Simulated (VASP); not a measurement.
These are PBE GGA, VASP's PBE PAW potentials (set 64) (plane waves; VASP 6.6.1) values and carry that method's errors.

VASP ran on this input.

### KPOINTS
```
Automatic mesh
0
Gamma
7 7 11
0 0 0
```

File POSCAR:
```
CrO2
1
    4.2779744147     0.0000000000     0.0000000000
   -0.0000000000     4.2779744147     0.0000000000
    0.0000000000     0.0000000000     2.8497801758
Cr O
2 4
Direct
  0.0000000000   0.0000000000   0.0000000000
  0.5000000000   0.5000000000   0.5000000000
  0.3016945796   0.3016945796   0.0000000000
  0.8016945796   0.1983054204   0.5000000000
  0.1983054204   0.8016945796   0.5000000000
  0.6983054204   0.6983054204   0.0000000000
```

INCAR:
```
ENCUT = 620   ! plane-wave cut-off (eV)
LCHARG = .False.
IBRION = 2   ! conjugate gradients
GGA = PE   ! PBE
PSTRESS = 300   ! kbar
MAGMOM = 2.1 2.1 -0.1 -0.1 -0.1 -0.1
SIGMA = 0.1   ! width (eV)
SYSTEM = CrO2
LMAXMIX = 4
LWAVE = .False.
LORBIT = 10
ISPIN = 2
NSW = 40   ! most ionic steps
LASPH = .True.   ! aspherical one-centre terms
PREC = Accurate
ALGO = Normal   ! blocked Davidson
ISIF = 3   ! ions, shape and volume
EDIFF = 1E-6
NELM = 100   ! most electronic steps
EDIFFG = -0.02   ! ionic stop
LREAL = .False.   ! projection in real space or not
ISMEAR = 1   ! Methfessel-Paxton
```

POTCAR, in this order: Cr_pv O (PBE.64 set). Program: vasp_std.

Output

**OUTCAR**
```
 ion  position               nearest neighbor table
   1  0.000  0.000  0.000-   3 1.83   6 1.83   5 1.86   4 1.86   4 1.86   5 1.86
   2  0.500  0.500  0.500-   4 1.83   5 1.83   3 1.86   6 1.86   3 1.86   6 1.86
   3  0.302  0.302  0.000-   1 1.83   2 1.86   2 1.86
   4  0.802  0.198  0.500-   2 1.83   1 1.86   1 1.86
   5  0.198  0.802  0.500-   2 1.83   1 1.86   1 1.86
   6  0.698  0.698  0.000-   1 1.83   2 1.86   2 1.86
  LATTYP: Found a simple tetragonal cell.
 ALAT       =     4.2779744147
 C/A-ratio  =     0.6661517577
 Subroutine PRICEL returns:
 Original cell was already a primitive cell.
 Subroutine GETGRP returns: Found 16 space group operations
The static configuration has the point symmetry D_2h.
 The point group associated with its full space group is D_4h.
The dynamic configuration has the point symmetry D_2h.
The overall configuration has the point symmetry D_2h.
 Subroutine INISYM returns: Found 16 space group operations
 Subroutine IBZKPT returns following result:
 Found     60 irreducible k-points:

 Following reciprocal coordinates:
            Coordinates               Weight
  0.000000  0.000000  0.000000      1.000000
  0.142857  0.000000  0.000000      4.000000
  0.285714  0.000000  0.000000      4.000000
  0.428571  0.000000  0.000000      4.000000
  0.142857  0.142857  0.000000      4.000000
  0.285714  0.142857  0.000000      8.000000
  0.428571  0.142857  0.000000      8.000000
  0.285714  0.285714  0.000000      4.000000
  0.428571  0.285714  0.000000      8.000000
  0.428571  0.428571  0.000000      4.000000
  0.000000  0.000000  0.090909      2.000000
  0.142857  0.000000  0.090909      8.000000
  0.285714  0.000000  0.090909      8.000000
  0.428571  0.000000  0.090909      8.000000
  0.142857  0.142857  0.090909      8.000000
  0.285714  0.142857  0.090909     16.000000
  0.428571  0.142857  0.090909     16.000000
...
```

**OSZICAR**
```
       N       E                     dE             d eps       ncg     rms          rms(c)
DAV:   1     0.674012712844E+03    0.67401E+03   -0.29478E+04  7200   0.206E+03
DAV:   2     0.163812032743E+02   -0.65763E+03   -0.61739E+03  7752   0.574E+02
DAV:   3    -0.629047470257E+02   -0.79286E+02   -0.77143E+02  8700   0.189E+02
DAV:   4    -0.650935140048E+02   -0.21888E+01   -0.21030E+01  8468   0.310E+01
DAV:   5    -0.651490768654E+02   -0.55563E-01   -0.55390E-01  8924   0.477E+00    0.480E+01
DAV:   6    -0.552279705459E+02    0.99211E+01   -0.13760E+02  8232   0.104E+02    0.308E+01
DAV:   7    -0.517863938142E+02    0.34416E+01   -0.78193E+01  8582   0.928E+01    0.209E+01
DAV:   8    -0.500404490856E+02    0.17459E+01   -0.55419E+00  8052   0.232E+01    0.691E+00
DAV:   9    -0.498725518713E+02    0.16790E+00   -0.15770E+00  9490   0.116E+01    0.225E+00
DAV:  10    -0.498634734067E+02    0.90785E-02   -0.19587E-01  8066   0.452E+00    0.114E+00
DAV:  11    -0.498650098783E+02   -0.15365E-02   -0.13299E-02  9712   0.840E-01    0.553E-01
DAV:  12    -0.498648328870E+02    0.17699E-03   -0.16779E-03  9516   0.424E-01    0.286E-01
DAV:  13    -0.498647980227E+02    0.34864E-04   -0.58772E-04  9308   0.250E-01    0.815E-02
DAV:  14    -0.498647845677E+02    0.13455E-04   -0.85951E-05  8836   0.770E-02    0.355E-02
DAV:  15    -0.498647840358E+02    0.53195E-06   -0.16502E-05  9666   0.353E-02    0.146E-02
DAV:  16    -0.498647835827E+02    0.45304E-06   -0.28279E-06  5828   0.122E-02
   1 F= -.40099196E+02 E0= -.40099056E+02  d E =-.400992E+02  mag=     4.0000
```

### OUTCAR
```
------------------------ aborting loop because EDIFF is reached ----------------------------------------
  FORCE on cell =-STRESS in cart. coord.  units (eV):
  Direction    XX          YY          ZZ          XY          YZ          ZX
  --------------------------------------------------------------------------------------
  Total        9.7644084      9.7644084      9.8773706      0.0000000      0.0000000      0.0000000
  in kB      299.9637619    299.9637619    303.4339728      0.0000000      0.0000000      0.0000000
  external PRESSURE =       1.1204988 kB  Pullay stress =     300.0000000 kB
  volume of cell :       52.15
      direct lattice vectors                 reciprocal lattice vectors
     4.277974415  0.000000000  0.000000000     0.233755489  0.000000000  0.000000000
     0.000000000  4.277974415  0.000000000     0.000000000  0.233755489  0.000000000
     0.000000000  0.000000000  2.849780176     0.000000000  0.000000000  0.350904259
 POSITION                                       TOTAL-FORCE (eV/Angst)
 -----------------------------------------------------------------------------------
      0.00000      0.00000      0.00000        -0.000000      0.000000     -0.000000
      2.13899      2.13899      1.42489        -0.000000      0.000000     -0.000000
      1.29064      1.29064      0.00000         0.012346      0.012346      0.000000
      3.42963      0.84835      1.42489         0.012346     -0.012346     -0.000000
      0.84835      3.42963      1.42489        -0.012346      0.012346     -0.000000
      2.98733      2.98733      0.00000        -0.012346     -0.012346     -0.000000
 -----------------------------------------------------------------------------------
    total drift:                                0.000000      0.000000      0.000000
  FREE ENERGIE OF THE ION-ELECTRON SYSTEM (eV)
  ---------------------------------------------------
  free  energy   TOTEN  =       -49.8647835827 eV

  energy  without entropy=      -49.8643654514  energy(sigma->0) =      -49.86464421
  enthalpy is  TOTEN    =       -40.0991955568 eV   P V=        9.7655880259

 total charge

# of ion       s       p       d       tot
------------------------------------------
    1        0.406   6.556   4.165  11.127
    2        0.406   6.556   4.165  11.127
    3        1.573   3.521   0.000   5.094
    4        1.573   3.521   0.000   5.094
    5        1.573   3.521   0.000   5.094
    6        1.573   3.521   0.000   5.094
--------------------------------------------------
tot          7.104  27.196   8.329  42.630

 magnetization (x)

# of ion       s       p       d       tot
------------------------------------------
    1        0.024   0.036   1.973   2.033
    2        0.024   0.036   1.973   2.033
    3       -0.002  -0.040   0.000  -0.043
    4       -0.002  -0.040   0.000  -0.043
    5       -0.002  -0.040   0.000  -0.043
    6       -0.002  -0.040   0.000  -0.043
--------------------------------------------------
tot          0.038  -0.089   3.945   3.894

 reached required accuracy - stopping structural energy minimisation
```
(Selected blocks of OUTCAR.)

The compound is CrO2 in the rutile structure. It was relaxed first under an external pressure of 30 GPa. Symmetry held the cell tetragonal: at this pressure real CrO2 has already distorted to the orthorhombic CaCl2 type, so this is not its stable structure there.
